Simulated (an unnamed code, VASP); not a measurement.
# TlGe: VASP beside the unnamed code

Aim: how closely do two programs agree when they are given the same cell, functional and k mesh? The cell is invented: As first built, before any earlier steps moved the atoms (in the runner's words): it takes the TlC structure with some of its atoms replaced by other elements, volume scaled by an estimate. It may not be a known or stable phase. The cell is taken from a series of VASP runs on this material, whose earlier steps may have relaxed, scaled or displaced it; both programs get it as it stands.

Main program and level: unnamed code; plane waves, with VASP 6.6.1 beside it; band structure at r2SCAN.

## (1) Set-up

The structure is cubic, space group Pm-3m (No. 221). Conventional cell: a = 3.641 Å, b = 3.641 Å, c = 3.641 Å, α = 90.00°, β = 90.00°, γ = 90.00°. Nearest to Tl lie 8 Ge at 3.15 Å. Nearest to Ge lie 8 Tl at 3.15 Å. As first built, before any earlier steps moved the atoms (in the runner's words): sites of the TlC structure (space group 221) filled with other elements, volume scaled by an estimate. Farther neighbours are not listed.

## (2) the unnamed code: band structure, r2SCAN

The unnamed code runs on its default PAW (the set named soft_2) files.

With cell and atoms fixed, the geometry can't cause a difference; cores, projectors, grids and the points listed under the comparison can.

Contents of input.yaml:

```yaml
crystal:
  lattice:
    - [3.6413324841, 0.0, 0.0]
    - [0.0, 3.6413324841, 0.0]
    - [0.0, 0.0, 3.6413324841]
  atoms:
    - { symbol: Tl, position: [0.0, 0.0, 0.0] }
    - { symbol: Ge, position: [0.5, 0.5, 0.5] }
hamiltonian:
  xc: r2scan
  pseudopotentials: { kind: paw }
kpoints:
  mp_grid: { grid: [6, 6, 6] }
  band_path:
    path:
      - [0.0, 0.0, 0.0]
      - [0.0, 0.1, 0.0]
      - [0.0, 0.2, 0.0]
      - [0.0, 0.3, 0.0]
      - [0.0, 0.43333, 0.0]
      - [0.0, 0.5, 0.0]
      - [0.1, 0.5, 0.0]
      - [0.2, 0.5, 0.0]
      - [0.33333, 0.5, 0.0]
      - [0.43333, 0.5, 0.0]
      - [0.5, 0.5, 0.0]
      - [0.36667, 0.36667, 0.0]
      - [0.26667, 0.26667, 0.0]
      - [0.16667, 0.16667, 0.0]
      - [0.06667, 0.06667, 0.0]
      - [0.03333, 0.03333, 0.03333]
      - [0.13333, 0.13333, 0.13333]
      - [0.23333, 0.23333, 0.23333]
      - [0.33333, 0.33333, 0.33333]
      - [0.46667, 0.46667, 0.46667]
      - [0.46667, 0.5, 0.46667]
      - [0.36667, 0.5, 0.36667]
      - [0.23333, 0.5, 0.23333]
      - [0.13333, 0.5, 0.13333]
      - [0.03333, 0.5, 0.03333]
      - [0.5, 0.5, 0.03333]
      - [0.5, 0.5, 0.16667]
      - [0.5, 0.5, 0.26667]
      - [0.5, 0.5, 0.36667]
      - [0.5, 0.5, 0.5]
    npoints: 1
scf:
  occupations: { method: gaussian, width: 0.05 }
  n_extra_bands: 7
output:
  forces: true
  stress: true
  eigenvalues: true
```

Run with:

```console
> dft run input.yaml --threads 2 --pin off --max-ram 4608MiB --backend cpu --events-out ev --progress --plain --runs-dir out
```

Numbers of over 12 decimals in the logs are rounded to 6 here.

The log of the run:

```text
scf.n_extra_bands = 7 over 14 filled bands (N_el = 27.0): the run solves 21 bands
Engine: dft, x86_64-unknown-linux-gnu
Pseudopotentials: kind: paw
Pseudopotential: Tl, paw, valence charge 13, recommended cutoff 500 eV (meta_gga), Tl.paw
Pseudopotential: Ge, paw, valence charge 14, recommended cutoff 500 eV (meta_gga), Ge.paw
Functional definition: r2SCAN
  parameter k0 = 0.174
  parameter k1 = 0.065
  parameter a1 = 4.9479
  exchange = r2scan_x(k0 = k0, k1 = k1, a1 = a1)
  correlation = r2scan_c
Crystal: 2 atoms, lattice volume = 48.282 Å³
Basis set: ecut = 500 eV, 1237 PW (Γ), exchange–correlation on 108×108×108 points (64 copies of the dense FFT grid, shifted against one another)
Bands: 21, of which v1, the nominal top of the filled ones, is band 14 counted from 1 (13 counted from 0)
Symmetry: 48 space group operations
Space group: Pm-3m (ITA 221), of the structure as read, at distance tolerance 3.6e-5 Å
k-points: 20 of 216
Non-local potential: Tl, projectors of the file, l = 0: 2, l = 1: 2, l = 2: 2, l = 3: 1
Non-local potential: Ge, projectors of the file, l = 0: 2, l = 1: 2, l = 2: 3, l = 3: 1
PAW form: soft (Blöchl's): semilocal exchange-correlation on the pseudo side does not see the compensation charge
PAW frozen core: Tl, regenerated for the run's functional (the file was generated under x = pbe(κ = 0.804, μ = 0.219515), c = pbe(β = 0.066725))
PAW frozen core: Ge, regenerated for the run's functional (the file was generated under x = pbe(κ = 0.804, μ = 0.219515), c = pbe(β = 0.066725))
PAW one-centre angular grid: Tl, 590 points (default); XC on 160 Gauss nodes
PAW one-centre angular grid: Ge, 590 points (default); XC on 160 Gauss nodes
Initial density: superposition of atomic densities (neutral atoms: chi_scale 0, normalization atom), corrected by the library's trained network
Initial wavefunctions: pseudopotential atomic-orbital guess
Functional: x = r2scan, c = r2scan; τ floored in thin density (d = 2e-4 eV/Å³)
SCF iter   1: F=—  HF=-15760.532921 eV  |F-HF|=—  |Δ(HF+E_count)|=         —  Δρ=8.86e-3  dr2=2.99e-2  dr2_τ=8.49e-3  ethr=1.77e-3  ⟨swp⟩=6.1  Hψ=2175  notcnv=0  defer=1
preconditioner: auto → Resta (q_TF=auto, 2.476 Å⁻¹)  ε∞=2.5  [insulator: Δε(μ)=0.130 eV  Ē_g=22.681 eV  σ=0.050 eV  W_gap=0.79  n_scr=18 (ndim 8)  ℏωp=27.8 eV  f_vac=0.000  D(μ)=1.89/eV (n_scr^D=18)  ε∞_Penn≈2.5]
SCF iter   2: F=—  HF=-15760.532248 eV  |F-HF|=—  |Δ(HF+E_count)|=   6.73e-4  Δρ=3.12e-3  dr2=4.57e-3  dr2_τ=4.03e-4  ethr=1.11e-4  ⟨swp⟩=2.0  Hψ=962  notcnv=0  defer=39
SCF iter   3: F=—  HF=-15760.532495 eV  |F-HF|=—  |Δ(HF+E_count)|=   2.47e-4  Δρ=1.06e-3  dr2=7.15e-4  dr2_τ=1.76e-5  ethr=1.69e-5  ⟨swp⟩=2.4  Hψ=620  notcnv=0  defer=39
SCF iter   4: F=—  HF=-15760.532694 eV  |F-HF|=—  |Δ(HF+E_count)|=   1.99e-4  Δρ=3.18e-4  dr2=4.33e-5  dr2_τ=3.89e-6  ethr=2.65e-6  ⟨swp⟩=2.5  Hψ=625  notcnv=0  defer=39
SCF iter   5: F=—  HF=-15760.532756 eV  |F-HF|=—  |Δ(HF+E_count)|=   6.23e-5  Δρ=1.06e-4  dr2=3.29e-6  dr2_τ=1.61e-7  ethr=1.60e-7  ⟨swp⟩=2.0  Hψ=652  notcnv=0  defer=39
SCF iter   6: F=-15760.532763 eV  HF=-15760.532763 eV  |F-HF|=2.85e-8  |Δ(HF+E_count)|=   6.63e-6  Δρ=9.65e-6  dr2=4.09e-8  dr2_τ=3.55e-9  ethr=3.70e-10  ⟨swp⟩=7.7  Hψ=2429  notcnv=0
SCF 1 converged in 6 iterations: F = -15760.532763 eV  dr2 = 4.09e-8
  greatest PAW one-centre occupation: 0.998 electrons in one spin orbital (limit 2), on the Ge atom at site 1 (counted from 0), in its partial waves of l = 2
NSCF: frozen V_eff on 30 k-points
SCF converged after 6 iterations
Free energy (F): -15760.532763 eV
Harris-Foulkes:  -15760.532763 eV  (|F-HF|=2.85e-8)
Internal energy: -15760.530328 eV  (E = F + TS)
E sigma→0 (E₀):  -15760.531545 eV
Entropy (-TS):   -0.002435 eV (-1.217 meV/atom)
Fermi energy:    10.377889 eV
--- Per-component energies (eV) ---
  E_band       = -129.358473
  E_kinetic    = 444.575407
  E_local      = -3106.976163  (includes V_loc(G=0)·N_el)
  E_nonlocal   = 732.854452
  E_hartree    = 1302.775327
  E_xc         = -286.824723
  E_vxc        = -223.614359  (∫ρ·V_xc dr)
  E_paw        = -12222.053850  (= ΣΔE_a)
  E_vpaw       = -597.709961  (= ΣTr[D̂ρ^β])
  E_aug_tail   = 0.000034  (compensation charges beyond the density's cutoff)
  E_vtau       = 15.963709  (kinetic-family band-sum trace: ∫τ·v_τ [+ j·A + Jᵃ·Aᵃ] dr)
  E_ewald      = -2624.834807
  E_core_change = -0.046005  (= ΣΔE_core)
  E_smearing   = -0.002435  (= −TS)
  E_closure    = -0.000000  (closes the sum)
  Σ components = -15760.532763   (vs F -15760.532763, Δ=0.00e0)
--- Forces (eV/Å), atoms counted from 1 ---
  atom   1  Tl     0.00000000     0.00000000    -0.00000000
  atom   2  Ge     0.00000000    -0.00000000    -0.00000000
  max |Σ_I F_I| component: 3.05e-29 eV/Å
--- Stress (GPa, compression-positive) ---
        1.233445       0.000000       0.000000
        0.000000       1.233445       0.000000
        0.000000       0.000000       1.233445
  P = ⅓ Tr σ = 1.2334 GPa (12.334 kbar)
--- Band table (eV; the first three rows and the last of 20) ---
  k-point 0: bands = [... 10 lower, -1.4967, 7.9796, 10.5381, 10.5381, 10.5381, 16.4007, 16.4007, 20.8011, ... 3 higher]
  k-point 1: bands = [... 10 lower, -1.1953, 6.4878, 10.9283, 10.9283, 11.0365, 16.5508, 17.7996, 19.4019, ... 3 higher]
  k-point 2: bands = [... 10 lower, -0.1869, 4.0526, 11.9893, 11.9893, 12.0132, 15.8562, 16.9400, 16.9842, ... 3 higher]
  k-point 19: bands = [... 10 lower, 3.5308, 6.7357, 9.5342, 9.5342, 9.5342, 10.5396, 10.5396, 10.5396, ... 3 higher]
```

Elapsed: 3.2 s, on 2 threads of Intel Xeon Platinum 8375C at 2.90GHz (Ice Lake), shared host; peak memory 0.47 GiB.

## (3) VASP: band structure, r2SCAN

The same cell, functional, mesh and smearing now go to VASP, with its own data sets and cutoff.

Lines of VASP's logs that name or quote its potential files are left out.

Contents of INCAR:

```
SYSTEM = TlGe
PREC = Accurate
ENCUT = 410
EDIFF = 1E-06
NELM = 100
ISMEAR = 0
SIGMA = 0.05
LREAL = .FALSE.
ALGO = Normal
METAGGA = R2SCAN
LASPH = .TRUE.
NBANDS = 25
LORBIT = 11
LWAVE = .FALSE.
LCHARG = .FALSE.
```

Contents of POSCAR:

```
TlGe
1.0
    3.6413324841      0.0000000000      0.0000000000
    0.0000000000      3.6413324841      0.0000000000
    0.0000000000      0.0000000000      3.6413324841
Tl Ge
1 1
Direct
    0.0000000000      0.0000000000      0.0000000000
    0.5000000000      0.5000000000      0.5000000000
```

Contents of KPOINTS:

```
Automatic mesh
0
Gamma
6 6 6
0 0 0
```

Contents of KPOINTS_OPT:

```
Line mode
16
Line-mode
Reciprocal
  0.00000000   0.00000000   0.00000000 GAMMA
  0.00000000   0.50000000   0.00000000 X

  0.00000000   0.50000000   0.00000000 X
  0.50000000   0.50000000   0.00000000 M

  0.50000000   0.50000000   0.00000000 M
  0.00000000   0.00000000   0.00000000 GAMMA

  0.00000000   0.00000000   0.00000000 GAMMA
  0.50000000   0.50000000   0.50000000 R

  0.50000000   0.50000000   0.50000000 R
  0.00000000   0.50000000   0.00000000 X

  0.50000000   0.50000000   0.00000000 M
  0.50000000   0.50000000   0.50000000 R
```

PAW data sets: Tl_d and Ge_d (PBE family, release 64).

Run with:

```console
> mpirun -np 1 vasp_std
```

The log of the run:

```text
[banner, memory and clock lines left out]
running    1 mpi-ranks, on    1 nodes
 distrk:  each k-point on    1 cores,    1 groups
 distr:  one band on    1 cores,    1 groups

 POSCAR found type information on POSCAR TlGe
 POSCAR found :  2 types and       2 ions
|                                                                             |
|               ----> ADVICE to this user running VASP <----                  |
|                                                                             |
|     You enforced a specific xc type in the INCAR file but a different       |
|     [... a line on the potential file left out ...]
|     I HOPE YOU KNOW WHAT YOU ARE DOING!                                     |
|                                                                             |

 LDA part: xc-table for (None), standard interpolation
 POSCAR, INCAR and KPOINTS ok, starting setup
 FFT: planning ... GRIDC
 FFT: planning ... GRID_SOFT
 FFT: planning ... GRID
 WAVECAR not read
 entering main loop
       N       E                     dE             d eps       ncg     rms          rms(c)
DAV:   1     0.101415052063E+03    0.10142E+03   -0.11567E+04  1235   0.200E+03
DAV:   2    -0.523979199888E+02   -0.15381E+03   -0.14628E+03  1064   0.465E+02
DAV:   3    -0.707972429842E+02   -0.18399E+02   -0.18237E+02  1119   0.918E+01
DAV:   4    -0.712802712031E+02   -0.48303E+00   -0.48276E+00  1204   0.148E+01
DAV:   5    -0.712889310239E+02   -0.86598E-02   -0.86594E-02  1217   0.223E+00    0.367E+00
DAV:   6    -0.660902457827E+02    0.51987E+01   -0.13310E+00  1109   0.103E+01    0.380E+00
DAV:   7    -0.660845719598E+02    0.56738E-02   -0.25705E-02  1298   0.136E+00    0.258E+00
DAV:   8    -0.660859746948E+02   -0.14027E-02   -0.21367E-02  1279   0.131E+00    0.317E-01
DAV:   9    -0.660853535776E+02    0.62112E-03   -0.13515E-03  1291   0.383E-01    0.756E-02
DAV:  10    -0.660853676799E+02   -0.14102E-04   -0.78995E-04  1346   0.304E-01    0.505E-02
DAV:  11    -0.660853463905E+02    0.21289E-04   -0.79850E-05  1323   0.932E-02    0.964E-03
DAV:  12    -0.660853481000E+02   -0.17095E-05   -0.73830E-06  1173   0.189E-02    0.232E-03
DAV:  13    -0.660853479858E+02    0.11412E-06   -0.63316E-07   707   0.955E-03
   1 F= -.66085348E+02 E0= -.66084120E+02  d E =-.245554E-02
 Start KPOINTS_OPT (optional k-point list driver)
k-point batch [1-20\96]
       N       E                     dE             ncg
DAV:   1    -0.126866202799E+04   -0.85670E+04     1226
DAV:   2    -0.430180914824E+04   -0.30331E+04     1009
DAV:   3    -0.467208899201E+04   -0.37028E+03     1208
DAV:   4    -0.468194098516E+04   -0.98520E+01     1146
DAV:   5    -0.468212151900E+04   -0.18053E+00     1276
DAV:   6    -0.468212758432E+04   -0.60653E-02     1178
DAV:   7    -0.468212787143E+04   -0.28711E-03     1300
DAV:   8    -0.468212788167E+04   -0.10243E-04     1143
DAV:   9    -0.468212788215E+04   -0.47822E-06      818
[...]
k-point batch [81-96\96]
       N       E                     dE             ncg
DAV:   1     0.160136759036E+04   -0.16109E+05      989
DAV:   2    -0.844155281161E+03   -0.24455E+04      817
DAV:   3    -0.112831745924E+04   -0.28416E+03     1004
DAV:   4    -0.113552573787E+04   -0.72083E+01     1056
DAV:   5    -0.113566099038E+04   -0.13525E+00      998
DAV:   6    -0.113566603372E+04   -0.50433E-02     1031
DAV:   7    -0.113566628652E+04   -0.25279E-03     1071
DAV:   8    -0.113566629689E+04   -0.10377E-04      965
DAV:   9    -0.113566629738E+04   -0.48870E-06      719
```

Parts of OUTCAR (step 3):

```text
ion  position               nearest neighbor table
   1  0.000  0.000  0.000-   2 3.15   2 3.15   2 3.15   2 3.15   2 3.15   2 3.15   2 3.15   2 3.15

  LATTYP: Found a simple cubic cell.
 ALAT       =     3.6413324841

 Subroutine GETGRP returns: Found 48 space group operations
 (whereof 48 operations were pure point group operations)

The static configuration has the point symmetry O_h .

 Found     20 irreducible k-points:

   k-points           NKPTS =     20   k-points in BZ     NKDIM =     20   number of bands    NBANDS=     25

   dimension x,y,z NGX =    24 NGY =   24 NGZ =   24
   dimension x,y,z NGXF=    48 NGYF=   48 NGZF=   48

   ENCUT  =  410.0 eV  30.13 Ry    5.49 a.u.   6.01  6.01  6.01*2*pi/ulx,y,z

   NELECT =      27.0000    total number of electrons

 k-points in reciprocal lattice and weights: Automatic mesh
   0.00000000  0.00000000  0.00000000       0.005
   0.16666667  0.00000000  0.00000000       0.028
   0.33333333  0.00000000  0.00000000       0.028
   0.50000000  0.00000000  0.00000000       0.014
   0.16666667  0.16666667  0.00000000       0.056
   0.33333333  0.16666667  0.00000000       0.111
   0.50000000  0.16666667  0.00000000       0.056
   0.33333333  0.33333333  0.00000000       0.056
   0.50000000  0.33333333  0.00000000       0.056
[...]
0.50000000  0.50000000  0.33333333       0.028
   0.50000000  0.50000000  0.50000000       0.005

 average (electrostatic) potential at core
       1 -89.2043       2 -78.0506

 E-fermi :   6.4153

 k-point     1 :       0.0000    0.0000    0.0000
  band No.  band energies     occupation
    ...
      8      -5.5010      2.00000
      9      -5.4192      2.00000
     10      -5.4192      2.00000
     11      -5.4192      2.00000
     12       4.0042      2.00000
     13       6.5799      0.00000
     14       6.5799      0.00000
     15       6.5799      0.00000
     16      12.4582      0.00000
     17      12.4582      0.00000
    ...

 k-point     2 :       0.1667    0.0000    0.0000
  band No.  band energies     occupation
    ...
      8      -5.4584      2.00000
      9      -5.4584      2.00000
     10      -5.4164      2.00000
     11      -5.1578      2.00000
     12       2.5186      2.00000
     13       6.9701      0.00000
     14       6.9701      0.00000
     15       7.0731      0.00000
     16      12.6101      0.00000
     17      13.8531      0.00000
    ...

 k-point     3 :       0.3333    0.0000    0.0000
  band No.  band energies     occupation
    ...
      8      -5.5350      2.00000
      9      -5.5350      2.00000
     10      -5.4108      2.00000
     11      -4.1492      2.00000
     12       0.0871      2.00000
     13       8.0312      0.00000
     14       8.0312      0.00000
     15       8.0474      0.00000
     16      11.8907      0.00000
     17      13.0048      0.00000
    ...

  Total        0.3001509      0.3001509      0.3001509     -0.0000000      0.0000000     -0.0000000
  in kB        9.9602254      9.9602254      9.9602254     -0.0000000      0.0000000     -0.0000000
  external PRESSURE =       9.9602254 kB  Pullay stress =       0.0000000 kB

  energy-cutoff  :      410.00
  volume of cell :       48.28
      direct lattice vectors                 reciprocal lattice vectors
     3.641332484  0.000000000  0.000000000     0.274624744  0.000000000  0.000000000
     0.000000000  3.641332484  0.000000000     0.000000000  0.274624744  0.000000000
     0.000000000  0.000000000  3.641332484     0.000000000  0.000000000  0.274624744

 POSITION                                       TOTAL-FORCE (eV/Angst)
 -----------------------------------------------------------------------------------
      0.00000      0.00000      0.00000         0.000000      0.000000      0.000000
      1.82067      1.82067      1.82067         0.000000      0.000000      0.000000
 -----------------------------------------------------------------------------------
    total drift:                                0.000000      0.000000     -0.000000

  FREE ENERGIE OF THE ION-ELECTRON SYSTEM (eV)
  ---------------------------------------------------
  free  energy   TOTEN  =       -66.0853479858 eV

  energy  without entropy=      -66.0828924487  energy(sigma->0) =      -66.08412022

 total charge
# of ion       s       p       d       tot
------------------------------------------
    1        1.151   0.425   9.646  11.222
    2        1.277   0.880   9.981  12.138
--------------------------------------------------
tot          2.428   1.305  19.627  23.360

[... 3 further parts left out ...]
```

Spin-orbit coupling is off here; with elements this heavy it splits and shifts levels by tenths of an eV or more.

## (4) Differences

Known differences besides the potentials themselves: VASP keeps PBE cores, the unnamed code makes them for the functional; the cutoff is 500 eV in the unnamed code and 410 eV in VASP. Total energies have different zeros and are not compared.

Both answers:

```tsv
quantity	unnamed code	VASP	difference
pressure (GPa)	1.23	1.00	+0.24
```

Levels from 3 eV below to 2 eV above the Fermi level differ by 5 meV r.m.s. and 13 meV at most; each VASP level is matched to the nearest of the unnamed code, which flatters the figure a little.

## (5) Summary of results

* r.m.s. difference of levels near the Fermi level (band structure, r2SCAN): 5.3 meV

In words: The r.m.s. difference of levels near the Fermi level is 5.3 meV (band structure, r2SCAN), within the 80 meV picked in this series as the mark of a large difference. Such differences can come from data sets, numerical settings and the points named under the comparisons, not from the functional's error against experiment.

[Lines on the potential files, build, host, timing and source positions are cut from VASP's logs without a mark.]

[Logs are printed without paths, hosts, clocks, repeated set-up lines and the standing remarks that a program may print on its own settings, such as how far it seeks lower states.]

[Hosts, paths, dates, database ids (printed as entryN), source tags and the programs' standing remarks are cut or masked in the printed files.]
